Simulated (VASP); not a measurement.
Level of theory: PBEsol GGA with spin-orbit coupling, VASP's PBE PAW potentials (set 64) (plane waves; VASP).

Input for VASP

File POSCAR:
```
HgPPd5
1
    4.0180250000     0.0000000000     0.0000000000
    0.0000000000     4.0180250000     0.0000000000
    0.0000000000     0.0000000000     7.1805390000
Hg P Pd
1 1 5
Direct
  0.5000000000   0.5000000000   0.0000000000
  0.0000000000   0.0000000000   0.5000000000
  0.0000000000   0.5000000000   0.3028900000
  0.0000000000   0.5000000000   0.6971100000
  0.5000000000   0.0000000000   0.3028900000
  0.5000000000   0.0000000000   0.6971100000
  0.0000000000   0.0000000000   0.0000000000
```

INCAR:
```
SYSTEM=HgPPd5
PREC=Accurate; ENCUT=300; LREAL=.FALSE.
LASPH=.TRUE.
EDIFF=1E-6; NELM=100; ALGO=Normal
LMAXMIX=6
ISMEAR=0; SIGMA=0.1
GGA=PS; GGA_COMPAT=.FALSE.
MAGMOM=21*0.0; LSORBIT=.TRUE.; LNONCOLLINEAR=.TRUE.
ISIF=2
LWAVE=.FALSE.; LCHARG=.FALSE.; LORBIT=11
```

**KPOINTS**
```
kpoints
0
G
 5 5 3
0 0 0
```

POTCAR, in this order: Hg P Pd (PBE.64 set). Program: vasp_ncl.

Output of the run:

OSZICAR:
```
       N       E                     dE             d eps       ncg     rms          rms(c)
DAV:   1     0.330784957676E+03    0.33078E+03   -0.24136E+04  1928   0.105E+03
DAV:   2    -0.242056266642E+02   -0.35499E+03   -0.33935E+03  2048   0.295E+02
DAV:   3    -0.405196808633E+02   -0.16314E+02   -0.15750E+02  2200   0.629E+01
DAV:   4    -0.407951193684E+02   -0.27544E+00   -0.27500E+00  2096   0.842E+00
DAV:   5    -0.408012077963E+02   -0.60884E-02   -0.60874E-02  2168   0.120E+00    0.188E+01
DAV:   6    -0.393892737339E+02    0.14119E+01   -0.64815E+00  2128   0.182E+01    0.106E+01
DAV:   7    -0.392908218208E+02    0.98452E-01   -0.10504E+00  2096   0.109E+01    0.658E+00
DAV:   8    -0.392805869462E+02    0.10235E-01   -0.74052E-01  2120   0.102E+01    0.293E+00
DAV:   9    -0.392101686367E+02    0.70418E-01   -0.33520E-01  2080   0.618E+00    0.878E-01
DAV:  10    -0.392039120711E+02    0.62566E-02   -0.23656E-02  2088   0.167E+00    0.395E-01
DAV:  11    -0.392038296174E+02    0.82454E-04   -0.14748E-03  2104   0.227E-01    0.239E-01
DAV:  12    -0.392038424936E+02   -0.12876E-04   -0.26240E-04  2104   0.932E-02    0.509E-02
DAV:  13    -0.392038230363E+02    0.19457E-04   -0.74719E-05  2096   0.688E-02    0.117E-02
DAV:  14    -0.392038232850E+02   -0.24867E-06   -0.49225E-06  2080   0.118E-02
   1 F= -.39203823E+02 E0= -.39199975E+02  d E =-.769717E-02  mag=     0.0000    -0.0000    -0.0000
```

**OUTCAR**
```
------------------------ aborting loop because EDIFF is reached ----------------------------------------
  FORCE on cell =-STRESS in cart. coord.  units (eV):
  Direction    XX          YY          ZZ          XY          YZ          ZX
  --------------------------------------------------------------------------------------
  Total       -8.5687013     -8.5687013     -8.8049493      0.0000000     -0.0000000     -0.0000000
  in kB     -118.4249664   -118.4249664   -121.6900659      0.0000000     -0.0000000     -0.0000000
  external PRESSURE =    -119.5133329 kB  Pullay stress =       0.0000000 kB
  volume of cell :      115.93
      direct lattice vectors                 reciprocal lattice vectors
     4.018025000  0.000000000  0.000000000     0.248878491  0.000000000  0.000000000
     0.000000000  4.018025000  0.000000000     0.000000000  0.248878491  0.000000000
     0.000000000  0.000000000  7.180539000     0.000000000  0.000000000  0.139265311
 POSITION                                       TOTAL-FORCE (eV/Angst)
 -----------------------------------------------------------------------------------
      2.00901      2.00901      0.00000        -0.000000      0.000000      0.000000
      0.00000      0.00000      3.59027        -0.000000      0.000000      0.000000
      0.00000      2.00901      2.17491        -0.000000     -0.000000      0.104507
      0.00000      2.00901      5.00563         0.000000     -0.000000     -0.104507
      2.00901      0.00000      2.17491        -0.000000      0.000000      0.104507
      2.00901      0.00000      5.00563        -0.000000      0.000000     -0.104507
      0.00000      0.00000      0.00000        -0.000000      0.000000      0.000000
 -----------------------------------------------------------------------------------
    total drift:                                0.000000     -0.000000      0.000000
  FREE ENERGIE OF THE ION-ELECTRON SYSTEM (eV)
  ---------------------------------------------------
  free  energy   TOTEN  =       -39.2038232850 eV

  energy  without entropy=      -39.1961261137  energy(sigma->0) =      -39.19997470

 total charge

# of ion       s       p       d       tot
------------------------------------------
    1        0.744   0.439   9.303  10.486
    2        1.001   1.325   0.000   2.326
    3        0.420   0.444   8.533   9.398
    4        0.420   0.444   8.533   9.398
    5        0.420   0.444   8.533   9.398
    6        0.420   0.444   8.533   9.398
    7        0.382   0.344   8.538   9.264
--------------------------------------------------
tot          3.807   3.883  51.975  59.666

 magnetization (x)

# of ion       s       p       d       tot
------------------------------------------
    1       -0.000   0.000   0.000  -0.000
    2        0.000  -0.000   0.000  -0.000
    3       -0.000   0.000   0.000  -0.000
    4       -0.000   0.000   0.000  -0.000
    5        0.000   0.000   0.000   0.000
    6        0.000   0.000   0.000   0.000
    7       -0.000   0.000   0.000  -0.000
--------------------------------------------------
tot         -0.000   0.000   0.000   0.000

 magnetization (y)

# of ion       s       p       d       tot
------------------------------------------
    1        0.000   0.000  -0.000   0.000
    2       -0.000   0.000   0.000  -0.000
    3        0.000   0.000   0.000   0.000
    4        0.000   0.000   0.000   0.000
    5        0.000   0.000   0.000   0.000
    6        0.000   0.000   0.000   0.000
    7        0.000  -0.000   0.000   0.000
--------------------------------------------------
tot          0.000   0.000   0.000   0.000

 magnetization (z)

# of ion       s       p       d       tot
------------------------------------------
    1       -0.000  -0.000   0.000  -0.000
    2        0.000  -0.000   0.000  -0.000
    3        0.000   0.000   0.000   0.000
    4        0.000   0.000   0.000   0.000
    5        0.000  -0.000   0.000  -0.000
    6        0.000  -0.000  -0.000  -0.000
    7        0.000   0.000   0.000   0.000
--------------------------------------------------
tot          0.000  -0.000   0.000   0.000

 Ion:    1  E_soc:     -0.6084275

 Ion:    2  E_soc:     -0.0008148

 Ion:    3  E_soc:     -0.0728482

 Ion:    4  E_soc:     -0.0728482

 Ion:    5  E_soc:     -0.0728482

 Ion:    6  E_soc:     -0.0728482

 Ion:    7  E_soc:     -0.0742680
```
(Selected blocks of OUTCAR.)

At this cut-off the stress carries a Pulay error, which pulls relaxed volumes low.

The structure comes from a computed database's HgPPd5 entry (P4/mmm); how it stands against other phases isn't given here. The cell was scaled from the database's and not relaxed at this level; the large negative pressure shows that it is stretched, so it isn't the equilibrium cell. The k-mesh is coarse (spacing up to 0.31 per Å, 2π included), so the numbers may not be converged in it. The run is one of a series of settings (GGA_COMPAT = .FALSE., LNONCOLLINEAR = .TRUE., LSORBIT = .TRUE., MAGMOM = 0.0 0.0 0.0 0.0 0.0 0.0 0.0 0.0 0.0 0.0 0.0 0.0 0.0 0.0 0.0 0.0 0.0 0.0 0.0 0.0 0.0, program vasp_ncl against the base run), some of them coarse on purpose.
